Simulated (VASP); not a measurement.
VASP runs on HgS (space group P3_221) share one base input (PBE GGA, plane waves, VASP's PBE PAW potentials (set 64)) and change the settings named in each case.

**KPOINTS**
```
Automatic mesh
0
Gamma
5 5 2
0 0 0
```

POSCAR:
```
HgS
1
    4.4307100000     0.0000000000     0.0000000000
   -2.2153550000     3.8371070000     0.0000000000
    0.0000000000     0.0000000000     9.7455900000
Hg S
3 3
Direct
  0.2415500000   0.0000000000   0.6666670000
  0.0000000000   0.2415500000   0.3333330000
  0.7584500000   0.7584500000   0.0000000000
  0.5434900000   0.0000000000   0.1666670000
  0.0000000000   0.5434900000   0.8333330000
  0.4565100000   0.4565100000   0.5000000000
```

INCAR:
```
SYSTEM = HgS
PREC = Accurate; ENCUT = 300; LREAL = .False.
LASPH = .True.
EDIFF = 1E-6; NELM = 100; ALGO = Normal
LMAXMIX = 6
ISMEAR = 0; SIGMA = 0.01
GGA = PE
ISIF = 2
LWAVE = .False.; LCHARG = .False.
```

POTCAR, in this order: Hg S (PBE.64 set). Program: vasp_std.

| change | E(σ→0) (eV/atom) | pressure (GPa) |
|---|---|---|
| base run | -2.2782 | -0.58 |
| GGA removed, POTCAR Hg S (LDA.64 set) | -2.8936 | -5.01 |
| GGA_COMPAT = .FALSE., LNONCOLLINEAR = .TRUE., LSORBIT = .TRUE., MAGMOM = 0.0 0.0 0.0 0.0 0.0 0.0 0.0 0.0 0.0 0.0 0.0 0.0 0.0 0.0 0.0 0.0 0.0 0.0, program vasp_ncl | -2.4135 | -0.93 |
| KPOINTS 4×4×2 Γ-centred mesh | -2.2770 | -0.55 |
 Energies of different potentials or functionals have different zeros. Unless said otherwise, spin-orbit coupling is left out, though it shifts the bands of the heavy elements here.

Left out are runs that ran out of time, are held back, or changed the cell or the kind of run, fixed moments of cells without a moment, rows past the twelfth, gaps on odd meshes, pressures of charged cells and columns that move by less than the noise.

The structure comes from a computed database's entry for HgS in the cinnabar structure. The cell was not relaxed at this level.
